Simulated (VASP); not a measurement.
# La3Ga (Pm-3m) in VASP: single point with PBEsol

Aim: the single point of La3Ga with PBEsol.

Program: VASP 6.6.1. These are calculated values, not measurements. Logs are shortened: lines on timing, memory, paths and dates and some standing lists are left out, and cuts for length are marked.

**1. The cell of the first run**

It takes space group Pm-3m (No. 221, cubic). Conventional cell: a = 5.820 Å, b = 5.820 Å, c = 5.820 Å, α = 90.00°, β = 90.00°, γ = 90.00°. Ga (site symmetry m-3m) has 6 La at 2.91 Å within 3.8 Å. Within 3.8 Å of La (site symmetry 4/mmm) lie 2 Ga at 2.91 Å.

**2. Single point, PBEsol**

INCAR reads:

```
SYSTEM = La3Ga
PREC     = Accurate       ! precision mode
ENCUT    = 500            ! plane-wave cutoff, eV
EDIFF    = 1E-6           ! SCF threshold, eV
ISMEAR   = -1             ! smearing method
SIGMA    = 0.1            ! smearing width, eV
LREAL    = .FALSE.        ! projectors in reciprocal space
LASPH    = .TRUE.         ! aspherical terms in the spheres
NELM     = 200            ! most SCF steps
ALGO     = Normal         ! electronic algorithm
ISIF     = 2              ! what is computed and relaxed
LWAVE    = .FALSE.        ! write WAVECAR
LCHARG   = .FALSE.        ! write CHGCAR
GGA      = PS             ! functional
NBANDS   = 31             ! bands
GGA_COMPAT= .FALSE.      
LMAXMIX  = 6              ! l up to which the mixer works
```

KPOINTS reads:

```
regular mesh
0
G
  4 4 4
  0 0 0
```

POSCAR reads:

```
La3Ga
1.0
    5.8203746695      0.0000000000      0.0000000000
    0.0000000000      5.8203746695      0.0000000000
    0.0000000000      0.0000000000      5.8203746695
Ga La
1 3
Direct
    0.0000000000      0.0000000000      0.0000000000
    0.5000000000      0.0000000000      0.0000000000
    0.0000000000      0.0000000000      0.5000000000
    0.0000000000      0.5000000000      0.0000000000
```

Potentials or basis: VASP PAW PBE potentials, release 64 (Ga_d, La).

Started as:

```sh
$ cat potpaw_PBE.64/Ga_d/POTCAR potpaw_PBE.64/La/POTCAR > POTCAR
$ mpirun -np 1 vasp_std > vasp.out
```

OUTCAR:

```text
SYSTEM = La3Ga
   PREC = Accurate
   ENCUT = 500
   EDIFF = 1E-6
   ISMEAR = -1
   LREAL = .FALSE.
   LASPH = .TRUE.
   NELM = 200
   ISIF = 2
   GGA = PS

 ion  position               nearest neighbor table
   1  0.000  0.000  0.000-   2 2.91   3 2.91   4 2.91   3 2.91   4 2.91   2 2.91
   2  0.500  0.000  0.000-   1 2.91   1 2.91
   3  0.000  0.000  0.500-   1 2.91   1 2.91
   4  0.000  0.500  0.000-   1 2.91   1 2.91

  LATTYP: Found a simple cubic cell.
 ALAT       =     5.8203746695

  Lattice vectors:

 A1 = (   5.8203746695,   0.0000000000,   0.0000000000)
 A2 = (   0.0000000000,   5.8203746695,   0.0000000000)
 A3 = (   0.0000000000,   0.0000000000,   5.8203746695)

Analysis of symmetry for initial positions (statically):
=====================================================================
 Subroutine PRICEL returns:
 Original cell was already a primitive cell.

 Routine SETGRP: Setting up the symmetry group for a
 simple cubic supercell.

 Subroutine GETGRP returns: Found 48 space group operations
 (whereof 48 operations were pure point group operations)
 out of a pool of 48 trial point group operations.

The static configuration has the point symmetry O_h .

Analysis of symmetry for dynamics (positions and initial velocities):
=====================================================================
 Subroutine PRICEL returns:
 Original cell was already a primitive cell.

 Routine SETGRP: Setting up the symmetry group for a
 simple cubic supercell.

 Subroutine GETGRP returns: Found 48 space group operations
 (whereof 48 operations were pure point group operations)
 out of a pool of 48 trial point group operations.

The dynamic configuration has the point symmetry O_h .

 Subroutine INISYM returns: Found 48 space group operations
 (whereof 48 operations are pure point group operations),
 and found     1 'primitive' translations

----------------------------------------------------------------------------------------

                                     Primitive cell

  volume of cell :     197.1754

  direct lattice vectors                    reciprocal lattice vectors
     5.820374669  0.000000000  0.000000000     0.171810245  0.000000000  0.000000000
     0.000000000  5.820374669  0.000000000     0.000000000  0.171810245  0.000000000
     0.000000000  0.000000000  5.820374669     0.000000000  0.000000000  0.171810245

  length of vectors
     5.820374669  5.820374669  5.820374669     0.171810245  0.171810245  0.171810245

  position of ions in fractional coordinates (direct lattice)
     0.000000000  0.000000000  0.000000000
     0.500000000  0.000000000  0.000000000
     0.000000000  0.000000000  0.500000000
     0.000000000  0.500000000  0.000000000

  ion indices of the primitive-cell ions
   primitive index   ion index
                 1           1
                 2           2
                 3           3
                 4           4

----------------------------------------------------------------------------------------

 KPOINTS: regular mesh

Automatic generation of k-mesh.
 Grid dimensions read from file:
 generate k-points for:    4    4    4

 Generating k-lattice:

  Cartesian coordinates                     Fractional coordinates (reciprocal lattice)
     0.042952561  0.000000000  0.000000000     0.250000000  0.000000000  0.000000000
     0.000000000  0.042952561  0.000000000     0.000000000  0.250000000  0.000000000
     0.000000000  0.000000000  0.042952561     0.000000000  0.000000000  0.250000000

  Length of vectors
     0.042952561  0.042952561  0.042952561

  Shift w.r.t. Gamma in fractional coordinates (k-lattice)
     0.000000000  0.000000000  0.000000000

 Subroutine IBZKPT returns following result:
 ===========================================

 Found     10 irreducible k-points:

 Following reciprocal coordinates:
            Coordinates               Weight
  0.000000  0.000000  0.000000      1.000000
  0.250000  0.000000  0.000000      6.000000
  0.500000  0.000000  0.000000      3.000000
  0.250000  0.250000  0.000000     12.000000
  0.500000  0.250000  0.000000     12.000000
  0.500000  0.500000  0.000000      3.000000
  0.250000  0.250000  0.250000      8.000000
  0.500000  0.250000  0.250000     12.000000
  0.500000  0.500000  0.250000      6.000000
  0.500000  0.500000  0.500000      1.000000
   k-points           NKPTS =     10   k-points in BZ     NKDIM =     10   number of bands    NBANDS=     31
   number of dos      NEDOS =    301   number of ions     NIONS =      4
   total plane-waves  NPLWV =  74088
   dimension x,y,z NGX =    42 NGY =   42 NGZ =   42
   dimension x,y,z NGXF=    84 NGYF=   84 NGZF=   84
   ions per type =               1   3
   NGX,Y,Z   is equivalent  to a cutoff of  12.00, 12.00, 12.00 a.u.
   NGXF,Y,Z  is equivalent  to a cutoff of  23.99, 23.99, 23.99 a.u.
 SYSTEM =  La3Ga
   PREC   = accura    normal or accurate (medium, high low for compatibility)
   ISTART =      0    job   : 0-new  1-cont  2-samecut
   ICHARG =      2    charge: 1-file 2-atom 10-const
   ISPIN  =      1    spin polarized calculation?
   LNONCOLLINEAR =      F non collinear calculations
   LSORBIT =      F    spin-orbit coupling
   LASPH  =      T    aspherical Exc in radial PAW
   ENCUT  =  500.0 eV  36.75 Ry    6.06 a.u.  10.61 10.61 10.61*2*pi/ulx,y,z
   NELM   =    200;   NELMIN=  2; NELMDL= -5     # of ELM steps
   EDIFF  = 0.1E-05   stopping-criterion for ELM
   LREAL  =      F    real-space projection
   EDIFFG = 0.1E-04   stopping-criterion for IOM
   NSW    =      0    number of steps for IOM
   IBRION =     -1    ionic relax: 0-MD 1-quasi-New 2-CG
   NFREE  =      0    steps in history (QN), initial steepest desc. (CG)
   ISIF   =      2    stress and relaxation
   ISYM   =      2    0-nonsym 1-usesym 2-fastsym
   POTIM  = 0.5000    time-step for ionic-motion
   TEBEG  =    0.0;   TEEND  =   0.0 temperature during run
   PSTRESS=    0.0 pullay stress
   NELECT =      46.0000    total number of electrons
   NUPDOWN=      -1.0000    fix difference up-down
   EMIN   =  10.00;   EMAX   =-10.00  energy-range for DOS
   EFERMI =   0.00;   METHOD = LEGACY
   ISMEAR =    -1;   SIGMA  =   0.10  broadening in eV -4-tet -1-fermi 0-gaus
   EFERMI_NEDOS =   21; number of points for ismear=-14 and -15
   IALGO  =     38    algorithm
   IMIX   =      4    mixing-type and parameters
     AMIX     =   0.40;   BMIX     =  1.00
     AMIX_MAG =   1.60;   BMIX_MAG =  1.00
  volume/ion in A,a.u.               =      49.29       332.65
  Fermi-wavevector in a.u.,A,eV,Ry     =   1.007805  1.904475 13.819041  1.015671
  Thomas-Fermi vector in A             =   2.140633
   LORBIT       =      0    0 simple, 1 ext, 2 COOP (PROOUT), +10 PAW based schemes
   GGA     = PS    functional components
   LHFCALC =     F    Hartree Fock is set to
   AEXX    =    0.0000 exact exchange contribution
   IVDW    =     0    specifies the selected vdW correction
   LEPSILON=     F    determine dielectric tensor
   LRPA    =     F    only Hartree local field effects (RPA)
 non-spin polarized calculation
  energy-cutoff  :      500.00
  volume of cell :      197.18
 maximum number of plane-waves:      5056
   NGX = 21   NGY = 21   NGZ = 21

 number of electron      45.9999988 magnetization

 Free energy of the ion-electron system (eV)
  ---------------------------------------------------
  ext. energy  EPLUGINS =         0.00000000
  ---------------------------------------------------
  free energy    TOTEN  =       -17.47370143 eV

  energy without entropy =      -17.23539649  energy(sigma->0) =      -17.35454896

 E-fermi :   3.9707     XC(G=0):  -7.9484

 val. band max:        3.9609295115   @ k =   0.5000   0.5000   0.0000
 cond. band min:       4.0650160953   @ k =   0.2500   0.2500   0.0000
 fundamental gap:      0.1040865838
 Fermi energy:         3.9707227388

 k-point     1 :       0.0000    0.0000    0.0000
  band No.  band energies     occupation
      1     -29.3576      2.00000
      2     -29.2926      2.00000
      3     -29.2926      2.00000
      4     -13.2184      2.00000
      5     -13.2184      2.00000
      6     -13.2184      2.00000
[... 23 lines left out ...]
     30       5.2860      0.00000
     31       5.3158      0.00000

 k-point     2 :       0.2500    0.0000    0.0000
  band No.  band energies     occupation
      1     -29.3492      2.00000
      2     -29.3006      2.00000
      3     -29.2925      2.00000
      4     -13.1857      2.00000
      5     -13.1857      2.00000
      6     -13.1835      2.00000
[... 23 lines left out ...]
     30       5.2642      0.00000
     31       5.2856      0.00000

 k-point     3 :       0.5000    0.0000    0.0000
  band No.  band energies     occupation
      1     -29.3360      2.00000
      2     -29.3134      2.00000
      3     -29.2925      2.00000
      4     -13.1395      2.00000
      5     -13.1395      2.00000
      6     -13.0797      2.00000
[... 23 lines left out ...]
     30       5.2145      0.00001
     31       5.2603      0.00001

 k-point     4 :       0.2500    0.2500    0.0000
  band No.  band energies     occupation
      1     -29.3418      2.00000
      2     -29.3030      2.00000
      3     -29.2971      2.00000
      4     -13.2313      2.00000
      5     -13.1510      2.00000
      6     -13.1040      2.00000
[... 159 lines left out ...]
     30       5.1777      0.00001
     31       5.2880      0.00000

 k-point     9 :       0.5000    0.5000    0.2500
  band No.  band energies     occupation
      1     -29.3137      2.00000
      2     -29.3132      2.00000
      3     -29.3132      2.00000
      4     -13.3856      2.00000
      5     -13.1916      2.00000
      6     -13.1394      2.00000
[... 23 lines left out ...]
     30       5.1460      0.00002
     31       5.2332      0.00001

 k-point    10 :       0.5000    0.5000    0.5000
  band No.  band energies     occupation
      1     -29.3131      2.00000
      2     -29.3131      2.00000
      3     -29.3131      2.00000
      4     -13.4694      2.00000
      5     -13.1912      2.00000
      6     -13.1912      2.00000
[... 23 lines left out ...]
     30       5.1951      0.00001
     31       5.1986      0.00001

------------------------ aborting loop because EDIFF is reached ----------------------------------------

  FORCE on cell =-STRESS in cart. coord.  units (eV):
  Direction    XX          YY          ZZ          XY          YZ          ZX
  --------------------------------------------------------------------------------------
  -------------------------------------------------------------------------------------
  Total       -0.3752684     -0.3752684     -0.3752684     -0.0000000     -0.0000000     -0.0000000
  in kB       -3.0492976     -3.0492976     -3.0492976     -0.0000000     -0.0000000     -0.0000000
  external PRESSURE =      -3.0492976 kB  Pullay stress =       0.0000000 kB

 VOLUME and BASIS-vectors are now :
 -----------------------------------------------------------------------------
  energy-cutoff  :      500.00
  volume of cell :      197.18
      direct lattice vectors                 reciprocal lattice vectors
     5.820374669  0.000000000  0.000000000     0.171810245  0.000000000  0.000000000
     0.000000000  5.820374669  0.000000000     0.000000000  0.171810245  0.000000000
     0.000000000  0.000000000  5.820374669     0.000000000  0.000000000  0.171810245

 POSITION                                       TOTAL-FORCE (eV/Angst)
 -----------------------------------------------------------------------------------
      0.00000      0.00000      0.00000         0.000000      0.000000      0.000000
      2.91019      0.00000      0.00000         0.000000      0.000000      0.000000
      0.00000      0.00000      2.91019         0.000000      0.000000      0.000000
      0.00000      2.91019      0.00000         0.000000      0.000000      0.000000
 -----------------------------------------------------------------------------------
    total drift:                               -0.000000     -0.000000     -0.000000

  FREE ENERGIE OF THE ION-ELECTRON SYSTEM (eV)
  ---------------------------------------------------
  free  energy   TOTEN  =       -17.4737014260 eV

  energy  without entropy=      -17.2353964911  energy(sigma->0) =      -17.35454896
```

It took 2.1 min on 1 thread of Intel Xeon 8481C, shared host; peak memory 0.29 GiB.

Results:

```yaml
Free_energy: -17.4737 eV
Pressure: -0.3 GPa
Band_gap_on_the_k_mesh: zero (bands 23 and 24 overlap by 1.42 eV)
```

Levels at points of the mesh, in eV from the Fermi level:
```tsv
k point	band 21	band 22	band 23	band 24	band 25	band 26
(0.00, 0.00, 0.00)	-0.48	-0.48	-0.41	-0.41	0.48	0.48
(0.50, 0.00, 0.00)	-0.48	-0.30	-0.22	-0.22	0.26	0.26
(0.50, 0.50, 0.00)	-0.75	-0.01	0.13	0.13	0.40	0.64
(0.50, 0.50, 0.50)	-2.43	-0.73	1.01	1.01	1.03	1.19
```

Caveat: the PAW data sets were made with another functional, which shifts forces and pressure a little; spin-orbit coupling is left out, which moves the levels of the heavy elements.

The gap in the log of VASP goes by the Fermi energy; the results here count the filled bands.